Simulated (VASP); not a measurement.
Computed with PBEsol GGA, VASP's PBE PAW potentials (set 64) (plane waves; VASP).

VASP input:

### KPOINTS
```
Automatic mesh
0
G
 14 14 14
```

POSCAR:
```
YN
1
    0.0000000000     2.3218765660     2.3218765660
    2.3218765660     0.0000000000     2.3218765660
    2.3218765660     2.3218765660    -0.0000000000
Y N
1 1
Direct
  1.0000000000   0.0000000000   1.0000000000
  0.5000000000   0.5000000000   0.5000000000
```

### INCAR
```
ALGO = Normal
EDIFF = 1E-6
EDIFFG = -0.02
ENCUT = 620
GGA = PS
IBRION = 2
ISIF = 3
ISMEAR = 1
LASPH = .TRUE.
LCHARG = .FALSE.
LMAXMIX = 4
LREAL = .FALSE.
LWAVE = .FALSE.
NELM = 100
NSW = 40
PREC = Accurate
PSTRESS = 300
SIGMA = 0.1
SYSTEM = YN
```

POTCAR, in this order: Y_sv N (PBE.64 set). Program: vasp_std.

Question: What does the run give for the energy per atom (σ→0) and band gap (on the k-mesh)?

Answer: 
| Property | Value |
|---|---|
| energy per atom (σ→0) | -9.417 eV/atom |
| band gap (on the k-mesh) | none (metal, semimetal or under 0.01 eV) |

File OSZICAR:
```
...
DAV:   8    -0.188390820781E+02    0.53203E-02   -0.18347E-01  3292   0.417E+00    0.726E+00
DAV:   9    -0.188331054378E+02    0.59766E-02   -0.29809E-02  3240   0.142E+00    0.802E-01
DAV:  10    -0.188330348162E+02    0.70622E-04   -0.53822E-04  3072   0.252E-01    0.663E-01
DAV:  11    -0.188330447466E+02   -0.99304E-05   -0.86204E-04  2780   0.335E-01    0.916E-02
DAV:  12    -0.188330466946E+02   -0.19480E-05   -0.55435E-05  2936   0.825E-02    0.102E-01
DAV:  13    -0.188330456770E+02    0.10176E-05   -0.61129E-06  3796   0.227E-02    0.314E-02
DAV:  14    -0.188330453926E+02    0.28436E-06   -0.65086E-07  1672   0.922E-03
   1 F= -.14145364E+02 E0= -.14145378E+02  d E =-.141454E+02
```

The compound is YN in the rock salt structure. It was relaxed first under an external pressure of 30 GPa. With PSTRESS set, F and E0 in the last line of OSZICAR include the pressure–volume term, so they are enthalpies; the energy per atom in the table leaves it out.
